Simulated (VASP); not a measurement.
The cell holds one Sr (fcc) (211) slab, with vacuum along c, ions free to move until forces fall under 0.03 eV/Å, no reconstruction beyond this cell, dipole correction on.

Data:

```
CELL_PARAMETERS angstrom
     10.42587     0.00000     0.00000
      0.00000     4.25634     0.00000
      0.00000     0.00000    24.68005
ATOMIC_POSITIONS crystal
  Sr 0.82829 0.25000 0.32829
  Sr 0.16303 0.75000 0.37597
  Sr 0.50209 0.25000 0.42580
  Sr 0.83298 0.75000 0.47449
  Sr 0.16702 0.25000 0.52551
  Sr 0.49791 0.75000 0.57420
  Sr 0.83697 0.25000 0.62403
  Sr 0.17171 0.75000 0.67171
```

These are PBE GGA, VASP's PBE PAW potentials (set 64) (plane waves; VASP 6.6.1) values and carry that method's errors. Numerical set-up: 400 eV cut-off, 3×7×1 Γ-centred mesh, first-order Methfessel-Paxton smearing of 0.10 eV, potentials Sr_sv.

Slab and bulk use different k-meshes, so the surface energy is good to a few per cent at best.

**Question.** Predict its surface energy, work function, band gap (on the k-mesh).

**Answer.** 
The surface energy comes out as 0.39 J/m² and the work function comes out as 2.47 eV. The band gap (on the k-mesh) is none (metal, semimetal or under 0.01 eV).

The cell is a thin slab with vacuum, built from Sr (fcc): (211) face.
